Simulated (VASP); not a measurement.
Calculation: PBE GGA, VASP's PBE PAW potentials (set 64) (plane waves; VASP).

A VASP calculation is set up with these files.

### POSCAR
```
Sn6Ge10
1.0
  0.0000000000   6.1036249805   6.1084450655
  6.1036249805   0.0000000000   6.1084450655
  6.1036249805   6.1036249805   0.0000000000
Sn Ge
6 10
Cart
 12.1623944405  12.1623944405  12.1639126743
  1.5259062451   1.5259062451   1.6376277516
  9.2002929900   9.2002929900  12.1639126743
  6.0587694600   3.0966680095   3.1071999883
  3.0966680095   6.0587694600   3.1071999883
  7.6295312256   7.6295312256   7.5250398466
  4.5777187354   4.5777187354   1.5271112664
  9.1976263992  12.1650610313   9.2176656712
  4.4677213007   1.5259062451   4.5813337991
  7.6295312256   4.6877161700   4.5813337991
 12.1650610313   9.1976263992   9.2176656712
  1.5259062451   4.4677213007   4.5813337991
  4.6877161700   7.6295312256   4.5813337991
  3.0940014187   3.0940014187   6.0534469913
  4.5777187354   4.5777187354   7.6355563319
  6.0614360508   6.0614360508   6.0534469913
```

**KPOINTS**
```
K-points
0
G
 4 4 4
```

### INCAR
```
SYSTEM = Sn6Ge10
PREC = Accurate; ENCUT = 400; LREAL = Auto
LASPH = .TRUE.
EDIFF = 1E-6; NELM = 100; ALGO = Normal
LMAXMIX = 4
ISMEAR = 0; SIGMA = 0.05
GGA = PE
LWAVE = .TRUE.; LCHARG = .FALSE.
```

POTCAR, in this order: Sn_d Ge_d (PBE.64 set). Program: vasp_std.

The resulting files:

**OSZICAR**
```
       N       E                     dE             d eps       ncg     rms          rms(c)
DAV:   1     0.298514999624E+04    0.29851E+04   -0.85502E+04  4074   0.335E+03
DAV:   2     0.682445760967E+03   -0.23027E+04   -0.22131E+04  3484   0.961E+02
DAV:   3     0.179158513463E+02   -0.66453E+03   -0.63401E+03  3614   0.286E+02
DAV:   4    -0.638157682121E+02   -0.81732E+02   -0.79184E+02  3948   0.108E+02
DAV:   5    -0.676602975905E+02   -0.38445E+01   -0.37945E+01  3864   0.255E+01    0.894E+00
DAV:   6    -0.673184144909E+02    0.34188E+00   -0.15003E+00  5684   0.795E+00    0.487E+00
DAV:   7    -0.671676221426E+02    0.15079E+00   -0.69579E-01  3966   0.404E+00    0.795E-01
DAV:   8    -0.671749646021E+02   -0.73425E-02   -0.87908E-02  3980   0.266E+00    0.340E-01
DAV:   9    -0.671794931423E+02   -0.45285E-02   -0.19238E-02  4064   0.729E-01    0.186E-01
DAV:  10    -0.671810672525E+02   -0.15741E-02   -0.24776E-03  4240   0.651E-01    0.707E-02
DAV:  11    -0.671816002020E+02   -0.53295E-03   -0.11984E-03  4002   0.235E-01    0.217E-02
DAV:  12    -0.671816546644E+02   -0.54462E-04   -0.25444E-04  4632   0.706E-02    0.107E-02
DAV:  13    -0.671816616755E+02   -0.70111E-05   -0.23018E-05  4206   0.716E-02    0.450E-03
DAV:  14    -0.671816646023E+02   -0.29268E-05   -0.73958E-06  3568   0.179E-02    0.221E-03
DAV:  15    -0.671816653622E+02   -0.75996E-06   -0.22076E-06  2656   0.179E-02
   1 F= -.67181665E+02 E0= -.67176922E+02  d E =-.948720E-02
```

OUTCAR:
```
------------------------ aborting loop because EDIFF is reached ----------------------------------------
  FORCE on cell =-STRESS in cart. coord.  units (eV):
  Direction    XX          YY          ZZ          XY          YZ          ZX
  --------------------------------------------------------------------------------------
  Total        0.3320825      0.3320825      0.5890297      0.0000000      0.0000000      0.0000000
  in kB        1.1690155      1.1690155      2.0735352      0.0000000      0.0000000      0.0000000
  external PRESSURE =       1.4705221 kB  Pullay stress =       0.0000000 kB
  volume of cell :      455.13
      direct lattice vectors                 reciprocal lattice vectors
     0.000000000  6.103624981  6.108445065    -0.081918532  0.081918532  0.081853892
     6.103624981  0.000000000  6.108445065     0.081918532 -0.081918532  0.081853892
     6.103624981  6.103624981  0.000000000     0.081918532  0.081918532 -0.081853892
 POSITION                                       TOTAL-FORCE (eV/Angst)
 -----------------------------------------------------------------------------------
     12.16239     12.16239     12.16391         0.020803      0.020803     -0.053510
      1.52591      1.52591      1.63763        -0.000000     -0.000000      0.080174
      9.20029      9.20029     12.16391        -0.020803     -0.020803     -0.053510
      6.05877      3.09667      3.10720         0.020803     -0.020803      0.053510
      3.09667      6.05877      3.10720        -0.020803      0.020803      0.053510
      7.62953      7.62953      7.52504        -0.000000     -0.000000     -0.080174
      4.57772      4.57772      1.52711        -0.000000      0.000000      0.000000
      9.19763     12.16506      9.21767         0.044562     -0.044562     -0.014248
      4.46772      1.52591      4.58133        -0.079543      0.000000      0.000000
      7.62953      4.68772      4.58133         0.000000      0.079543      0.000000
     12.16506      9.19763      9.21767        -0.044562      0.044562     -0.014248
      1.52591      4.46772      4.58133         0.000000     -0.079543      0.000000
      4.68772      7.62953      4.58133         0.079543      0.000000      0.000000
      3.09400      3.09400      6.05345         0.044562      0.044562      0.014248
      4.57772      4.57772      7.63556        -0.000000      0.000000      0.000000
      6.06144      6.06144      6.05345        -0.044562     -0.044562      0.014248
 -----------------------------------------------------------------------------------
    total drift:                                0.000000      0.000000     -0.000007
  FREE ENERGIE OF THE ION-ELECTRON SYSTEM (eV)
  ---------------------------------------------------
  free  energy   TOTEN  =       -67.1816653622 eV

  energy  without entropy=      -67.1721781628  energy(sigma->0) =      -67.17692176
```
(Selected blocks of OUTCAR.)
